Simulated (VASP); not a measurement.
# NaPbBr3 (R3m) in VASP: single point with PBE

Aim: the single point of NaPbBr3 with PBE.

Program: VASP 6.6.1. These are calculated values, not measurements. Logs are shortened: lines on timing, memory, paths and dates and some standing lists are left out, and cuts for length are marked.

### Step 1. The cell of the first run

Symmetry: R3m, No. 160, trigonal system. The conventional cell has a = 8.423 Å, b = 8.423 Å, c = 10.316 Å, α = 90.00°, β = 90.00°, γ = 120.00°. Na (site symmetry 3m) has 12 Br at 4.00 to 4.42 Å and 8 Pb at 4.94 to 5.37 Å within 5.4 Å. Pb (site symmetry 3m) has 6 Br at 2.98 Å within 3.9 Å. Within 4.5 Å of Br (site symmetry m) lie 2 Pb at 2.98 Å and 4 Na at 4.00 to 4.42 Å and 8 Br at 4.18 to 4.24 Å.

### Step 2. Single point, PBE (atoms displaced along a vibrational mode)

Contents of INCAR:

```
ALGO = Normal
EDIFF = 1E-7
ENCUT = 520
GGA = PE
ISIF = 2
ISMEAR = 0
LASPH = T
LCHARG = F
LREAL = F
LWAVE = F
NBANDS = 29
NELM = 60
PREC = Accurate
SIGMA = 0.02
```

Contents of KPOINTS:

```
k-points
0
Gamma
  4 4 4
```

Contents of POSCAR:

```
NaPbBr3
1.0
    5.9560056134      0.0000000000      0.0000000000
    0.0000000000      5.9560056134      0.0000000000
    0.0000000000      0.0000000000      5.9560056134
Na Pb Br
1 1 3
Direct
   -0.0213258797      0.0213258797      0.0213258797
    0.4996731248      0.5003268752      0.5003268752
   -0.0001174721      0.4964495389      0.4964495389
    0.5035504611      0.0001174721      0.4964495389
    0.5035504611      0.4964495389      0.0001174721
```

Potentials or basis: VASP PAW PBE potentials, release 64 (Na_pv, Pb_d, Br).

Run with:

```console
$ cat potpaw_PBE.64/Na_pv/POTCAR potpaw_PBE.64/Pb_d/POTCAR potpaw_PBE.64/Br/POTCAR > POTCAR
$ mpirun -np 1 vasp_std > vasp.out
```

OUTCAR:

```text
EDIFF = 1E-7
   ENCUT = 520
   GGA = PE
   ISIF = 2
   ISMEAR = 0
   LASPH = T
   LREAL = F
   NELM = 60
   PREC = Accurate

 ion  position               nearest neighbor table
   1  0.979  0.021  0.021-
   2  0.500  0.500  0.500-   5 2.98   4 2.98   3 2.98   5 2.98   3 2.98   4 2.98
   3  1.000  0.496  0.496-   2 2.98   2 2.98
   4  0.504  0.000  0.496-   2 2.98   2 2.98
   5  0.504  0.496  0.000-   2 2.98   2 2.98

  LATTYP: Found a simple cubic cell.
 ALAT       =     5.9560056134

  Lattice vectors:

 A1 = (   5.9560056134,   0.0000000000,   0.0000000000)
 A2 = (   0.0000000000,   5.9560056134,   0.0000000000)
 A3 = (   0.0000000000,   0.0000000000,   5.9560056134)

Analysis of symmetry for initial positions (statically):
=====================================================================
 Subroutine PRICEL returns:
 Original cell was already a primitive cell.

 Routine SETGRP: Setting up the symmetry group for a
 simple cubic supercell.

 Subroutine GETGRP returns: Found  6 space group operations
 (whereof  6 operations were pure point group operations)
 out of a pool of 48 trial point group operations.

The static configuration has the point symmetry C_3v.

Analysis of symmetry for dynamics (positions and initial velocities):
=====================================================================
 Subroutine PRICEL returns:
 Original cell was already a primitive cell.

 Routine SETGRP: Setting up the symmetry group for a
 simple cubic supercell.

 Subroutine GETGRP returns: Found  6 space group operations
 (whereof  6 operations were pure point group operations)
 out of a pool of 48 trial point group operations.

The dynamic configuration has the point symmetry C_3v.

 Subroutine INISYM returns: Found  6 space group operations
 (whereof  6 operations are pure point group operations),
 and found     1 'primitive' translations

----------------------------------------------------------------------------------------

                                     Primitive cell

  volume of cell :     211.2834

  direct lattice vectors                    reciprocal lattice vectors
     5.956005613  0.000000000  0.000000000     0.167897760  0.000000000  0.000000000
     0.000000000  5.956005613  0.000000000     0.000000000  0.167897760  0.000000000
     0.000000000  0.000000000  5.956005613     0.000000000  0.000000000  0.167897760

  length of vectors
     5.956005613  5.956005613  5.956005613     0.167897760  0.167897760  0.167897760

  position of ions in fractional coordinates (direct lattice)
     0.978674120  0.021325880  0.021325880
     0.499673125  0.500326875  0.500326875
     0.999882528  0.496449539  0.496449539
     0.503550461  0.000117472  0.496449539
     0.503550461  0.496449539  0.000117472

  ion indices of the primitive-cell ions
   primitive index   ion index
                 1           1
                 2           2
                 3           3
                 4           4
                 5           5

----------------------------------------------------------------------------------------

 KPOINTS: k-points

Automatic generation of k-mesh.
 Grid dimensions read from file:
 generate k-points for:    4    4    4

 Generating k-lattice:

  Cartesian coordinates                     Fractional coordinates (reciprocal lattice)
     0.041974440  0.000000000  0.000000000     0.250000000  0.000000000  0.000000000
     0.000000000  0.041974440  0.000000000     0.000000000  0.250000000  0.000000000
     0.000000000  0.000000000  0.041974440     0.000000000  0.000000000  0.250000000

  Length of vectors
     0.041974440  0.041974440  0.041974440

  Shift w.r.t. Gamma in fractional coordinates (k-lattice)
     0.000000000  0.000000000  0.000000000

 Subroutine IBZKPT returns following result:
 ===========================================

 Found     13 irreducible k-points:

 Following reciprocal coordinates:
            Coordinates               Weight
  0.000000  0.000000  0.000000      1.000000
  0.250000  0.000000  0.000000      6.000000
  0.500000  0.000000  0.000000      3.000000
  0.250000  0.250000  0.000000      6.000000
  0.000000  0.250000  0.250000      6.000000
  0.500000  0.250000  0.000000     12.000000
  0.500000  0.500000  0.000000      3.000000
  0.250000  0.250000  0.250000      6.000000
 -0.250000  0.250000  0.250000      2.000000
  0.500000  0.250000  0.250000      6.000000
  0.250000  0.500000  0.250000      6.000000
  0.500000  0.500000  0.250000      6.000000
  0.500000  0.500000  0.500000      1.000000
   k-points           NKPTS =     13   k-points in BZ     NKDIM =     13   number of bands    NBANDS=     29
   number of dos      NEDOS =    301   number of ions     NIONS =      5
   total plane-waves  NPLWV = 110592
   dimension x,y,z NGX =    48 NGY =   48 NGZ =   48
   dimension x,y,z NGXF=    96 NGYF=   96 NGZF=   96
   ions per type =               1   1   3
   NGX,Y,Z   is equivalent  to a cutoff of  13.40, 13.40, 13.40 a.u.
   NGXF,Y,Z  is equivalent  to a cutoff of  26.80, 26.80, 26.80 a.u.
 SYSTEM =  unknown system
   PREC   = accura    normal or accurate (medium, high low for compatibility)
   ISTART =      0    job   : 0-new  1-cont  2-samecut
   ICHARG =      2    charge: 1-file 2-atom 10-const
   ISPIN  =      1    spin polarized calculation?
   LNONCOLLINEAR =      F non collinear calculations
   LSORBIT =      F    spin-orbit coupling
   LASPH  =      T    aspherical Exc in radial PAW
   ENCUT  =  520.0 eV  38.22 Ry    6.18 a.u.  11.07 11.07 11.07*2*pi/ulx,y,z
   NELM   =     60;   NELMIN=  2; NELMDL= -5     # of ELM steps
   EDIFF  = 0.1E-06   stopping-criterion for ELM
   LREAL  =      F    real-space projection
   EDIFFG = 0.1E-05   stopping-criterion for IOM
   NSW    =      0    number of steps for IOM
   IBRION =     -1    ionic relax: 0-MD 1-quasi-New 2-CG
   NFREE  =      0    steps in history (QN), initial steepest desc. (CG)
   ISIF   =      2    stress and relaxation
   ISYM   =      2    0-nonsym 1-usesym 2-fastsym
   POTIM  = 0.5000    time-step for ionic-motion
   TEBEG  =    0.0;   TEEND  =   0.0 temperature during run
   PSTRESS=    0.0 pullay stress
   NELECT =      42.0000    total number of electrons
   NUPDOWN=      -1.0000    fix difference up-down
   EMIN   =  10.00;   EMAX   =-10.00  energy-range for DOS
   EFERMI =   0.00;   METHOD = LEGACY
   ISMEAR =     0;   SIGMA  =   0.02  broadening in eV -4-tet -1-fermi 0-gaus
   EFERMI_NEDOS =   21; number of points for ismear=-14 and -15
   IALGO  =     38    algorithm
   IMIX   =      4    mixing-type and parameters
     AMIX     =   0.40;   BMIX     =  1.00
     AMIX_MAG =   1.60;   BMIX_MAG =  1.00
  volume/ion in A,a.u.               =      42.26       285.16
  Fermi-wavevector in a.u.,A,eV,Ry     =   0.955439  1.805517 12.420257  0.912863
  Thomas-Fermi vector in A             =   2.084276
   LORBIT       =      0    0 simple, 1 ext, 2 COOP (PROOUT), +10 PAW based schemes
   GGA     = PE    functional components
   LHFCALC =     F    Hartree Fock is set to
   AEXX    =    0.0000 exact exchange contribution
   IVDW    =     0    specifies the selected vdW correction
   LEPSILON=     F    determine dielectric tensor
   LRPA    =     F    only Hartree local field effects (RPA)
 non-spin polarized calculation
 Gauss-broadening in eV      SIGMA  =   0.02
  energy-cutoff  :      520.00
  volume of cell :      211.28
 maximum number of plane-waves:      5716
 NGX is ok and might be reduce to    48
   NGX = 23   NGY = 23   NGZ = 23

 number of electron      41.9999994 magnetization

 Free energy of the ion-electron system (eV)
  ---------------------------------------------------
  ext. energy  EPLUGINS =         0.00000000
  ---------------------------------------------------
  free energy    TOTEN  =       -14.75147410 eV

  energy without entropy =      -14.75147410  energy(sigma->0) =      -14.75147410

 E-fermi :   0.4721     XC(G=0):  -6.7897

 val. band max:        0.3130010188   @ k =   0.5000   0.5000   0.5000
 cond. band min:       2.0472991256   @ k =   0.0000   0.0000   0.0000
 fundamental gap:      1.7342981069
 Fermi energy:         0.4720839150

 k-point     1 :       0.0000    0.0000    0.0000
  band No.  band energies     occupation
      1     -25.1570      2.00000
      2     -25.1570      2.00000
      3     -25.1564      2.00000
      4     -16.4077      2.00000
      5     -16.4077      2.00000
      6     -16.2837      2.00000
[... 21 lines left out ...]
     28       6.4704      0.00000
     29       6.4804      0.00000

 k-point     2 :       0.2500    0.0000    0.0000
  band No.  band energies     occupation
      1     -25.1570      2.00000
      2     -25.1570      2.00000
      3     -25.1564      2.00000
      4     -16.4076      2.00000
      5     -16.3833      2.00000
      6     -16.2840      2.00000
[... 21 lines left out ...]
     28       6.3640      0.00000
     29       6.5517      0.00000

 k-point     3 :       0.5000    0.0000    0.0000
  band No.  band energies     occupation
      1     -25.1570      2.00000
      2     -25.1570      2.00000
      3     -25.1564      2.00000
      4     -16.4076      2.00000
      5     -16.3584      2.00000
      6     -16.2844      2.00000
[... 21 lines left out ...]
     28       6.1414      0.00000
     29       6.9469      0.00000

 k-point     4 :       0.2500    0.2500    0.0000
  band No.  band energies     occupation
      1     -25.1570      2.00000
      2     -25.1570      2.00000
      3     -25.1564      2.00000
      4     -16.3957      2.00000
      5     -16.3702      2.00000
      6     -16.2844      2.00000
[... 21 lines left out ...]
     28       6.1095      0.00000
     29       6.8890      0.00000

 k-point     5 :       0.0000    0.2500    0.2500
  band No.  band energies     occupation
      1     -25.1570      2.00000
      2     -25.1570      2.00000
      3     -25.1564      2.00000
      4     -16.3957      2.00000
      5     -16.3702      2.00000
      6     -16.2844      2.00000
[... 21 lines left out ...]
     28       6.1090      0.00000
     29       6.8902      0.00000

 k-point     6 :       0.5000    0.2500    0.0000
  band No.  band energies     occupation
      1     -25.1570      2.00000
      2     -25.1570      2.00000
      3     -25.1564      2.00000
      4     -16.3925      2.00000
      5     -16.3478      2.00000
      6     -16.2847      2.00000
[... 21 lines left out ...]
     28       5.8792      0.00000
     29       7.6009      0.00000

 k-point     7 :       0.5000    0.5000    0.0000
  band No.  band energies     occupation
      1     -25.1570      2.00000
      2     -25.1570      2.00000
      3     -25.1564      2.00000
      4     -16.3840      2.00000
      5     -16.3300      2.00000
      6     -16.2851      2.00000
[... 21 lines left out ...]
     28       5.6671      0.00000
     29       7.5287      0.00000

 k-point     8 :       0.2500    0.2500    0.2500
  band No.  band energies     occupation
      1     -25.1570      2.00000
      2     -25.1570      2.00000
      3     -25.1564      2.00000
      4     -16.3702      2.00000
      5     -16.3702      2.00000
      6     -16.2845      2.00000
[... 21 lines left out ...]
     28       5.9507      0.00000
     29       7.3375      0.00000

 k-point     9 :      -0.2500    0.2500    0.2500
  band No.  band energies     occupation
      1     -25.1570      2.00000
      2     -25.1570      2.00000
      3     -25.1564      2.00000
      4     -16.3702      2.00000
      5     -16.3702      2.00000
      6     -16.2845      2.00000
[... 21 lines left out ...]
     28       5.9350      0.00000
     29       7.3366      0.00000

 k-point    10 :       0.5000    0.2500    0.2500
  band No.  band energies     occupation
      1     -25.1570      2.00000
      2     -25.1570      2.00000
      3     -25.1564      2.00000
      4     -16.3702      2.00000
      5     -16.3441      2.00000
      6     -16.2848      2.00000
[... 21 lines left out ...]
     28       6.2739      0.00000
     29       7.8932      0.00000

 k-point    11 :       0.2500    0.5000    0.2500
  band No.  band energies     occupation
      1     -25.1570      2.00000
      2     -25.1570      2.00000
      3     -25.1564      2.00000
      4     -16.3702      2.00000
      5     -16.3441      2.00000
      6     -16.2848      2.00000
[... 21 lines left out ...]
     28       6.2867      0.00000
     29       7.8778      0.00000

 k-point    12 :       0.5000    0.5000    0.2500
  band No.  band energies     occupation
      1     -25.1570      2.00000
      2     -25.1570      2.00000
      3     -25.1564      2.00000
      4     -16.3574      2.00000
      5     -16.3300      2.00000
      6     -16.2852      2.00000
[... 21 lines left out ...]
     28       6.0900      0.00000
     29       7.6534      0.00000

 k-point    13 :       0.5000    0.5000    0.5000
  band No.  band energies     occupation
      1     -25.1570      2.00000
      2     -25.1570      2.00000
      3     -25.1564      2.00000
      4     -16.3300      2.00000
      5     -16.3300      2.00000
      6     -16.2853      2.00000
[... 21 lines left out ...]
     28       6.4123      0.00000
     29       7.4012      0.00000

------------------------ aborting loop because EDIFF is reached ----------------------------------------

  FORCE on cell =-STRESS in cart. coord.  units (eV):
  Direction    XX          YY          ZZ          XY          YZ          ZX
  --------------------------------------------------------------------------------------
  -------------------------------------------------------------------------------------
  Total       -0.0200104     -0.0200104     -0.0200104      0.0056096     -0.0056096      0.0056096
  in kB       -0.1517404     -0.1517404     -0.1517404      0.0425378     -0.0425378      0.0425378
  external PRESSURE =      -0.1517404 kB  Pullay stress =       0.0000000 kB

 VOLUME and BASIS-vectors are now :
 -----------------------------------------------------------------------------
  energy-cutoff  :      520.00
  volume of cell :      211.28
      direct lattice vectors                 reciprocal lattice vectors
     5.956005613  0.000000000  0.000000000     0.167897760  0.000000000  0.000000000
     0.000000000  5.956005613  0.000000000     0.000000000  0.167897760  0.000000000
     0.000000000  0.000000000  5.956005613     0.000000000  0.000000000  0.167897760

 POSITION                                       TOTAL-FORCE (eV/Angst)
 -----------------------------------------------------------------------------------
      5.82899      0.12702      0.12702        -0.074812      0.074812      0.074812
      2.97606      2.97995      2.97995        -0.010432      0.010432      0.010432
      5.95531      2.95686      2.95686        -0.001605     -0.043424     -0.043424
      2.99915      0.00070      2.95686         0.043424      0.001605     -0.043424
      2.99915      2.95686      0.00070         0.043424     -0.043424      0.001605
 -----------------------------------------------------------------------------------
    total drift:                                0.000192     -0.000192     -0.000191

  FREE ENERGIE OF THE ION-ELECTRON SYSTEM (eV)
  ---------------------------------------------------
  free  energy   TOTEN  =       -14.7514740979 eV

  energy  without entropy=      -14.7514740979  energy(sigma->0) =      -14.75147410
```

Run time: 2.6 min. Hardware: 1 thread of Intel Xeon 8259CL, shared host; peak memory 0.36 GiB.

What came out:

```yaml
Free_energy: -14.7515 eV
Pressure: 0.0 GPa
Largest_force: 0.130 eV/Å
Band_gap_on_the_k_mesh: 1.73 eV (least direct gap 1.75 eV)
```

Forces in eV/Å, atoms in the order of the input:
```
Na  -0.075  0.075  0.075
Pb  -0.010  0.010  0.010
Br  -0.002 -0.043 -0.043
Br   0.043  0.002 -0.043
Br   0.043 -0.043  0.002
```

Caveat: the cell differs from its parent crystal (atoms displaced along a vibrational mode); spin-orbit coupling is left out, which moves the levels of the heavy elements.
